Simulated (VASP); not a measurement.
An input for Quantum ESPRESSO's pw.x (written as the equivalent of a VASP run, and not itself run):

```
&CONTROL
  calculation = 'scf'
  pseudo_dir = './pseudo'
  outdir = './out'
  tprnfor = .true.
  tstress = .true.
/
&SYSTEM
  ibrav = 0
  nat = 3
  ntyp = 2
  ecutwfc = 84
  occupations = 'smearing'
  smearing = 'methfessel-paxton'
  degauss = 0.00735
  input_dft = 'pbe'
/
&ELECTRONS
  conv_thr = 7.3e-09
  electron_maxstep = 100
/
ATOMIC_SPECIES
  Mg 24.305 Mg.upf
  Sn 118.710 Sn.upf
CELL_PARAMETERS angstrom
    -0.0000000    3.4053754    3.4053754
     3.4053754    0.0000000    3.4053754
     3.4053754    3.4053754    0.0000000
ATOMIC_POSITIONS crystal
  Mg   0.2500000  0.2500000  0.2500000
  Mg   0.7720240  0.7720240  0.7279760
  Sn   0.0000000  1.0000000  1.0000000
K_POINTS automatic
  8 8 8 0 0 0
```

Write the VASP files for the same calculation (PBE).

Several could match; the one computed here: 
POSCAR:
```
Mg2Sn
3.4053750
  0.0000000000   1.0000001098   1.0000001098
  1.0000001098   0.0000000000   1.0000001098
  1.0000001098   1.0000001098   0.0000000000
Mg Sn
2 1
Cartesian
  0.5000000549   0.5000000549   0.5000000549
  1.5000001647   1.5000001647   1.5440481770
  2.0000002197   1.0000001098   1.0000001098
```

INCAR:
```
ALGO = Normal
EDIFF = 1E-7
ENCUT = 480
GGA = PE
ISIF = 2
ISMEAR = 1
LASPH = T
LCHARG = F
LMAXMIX = 4
LREAL = F
LWAVE = F
NELM = 100
PREC = Accurate
SIGMA = 0.1
SYSTEM = Mg2Sn
```

KPOINTS:
```
Automatic mesh
0
Gamma
8 8 8
0 0 0
```

POTCAR, in this order: Mg Sn_d (PBE.64 set). Program: vasp_std.

What does not carry over: the potentials are each code's own (VASP's PAW set, PseudoDojo norm-conserving files in pw.x), so ENCUT and ecutwfc are chosen apart and not converted; conv_thr bounds pw.x's estimated SCF error, while EDIFF bounds the energy change between steps.

The compound is Mg2Sn in the antifluorite structure. This cell was strained or had an atom moved on purpose.
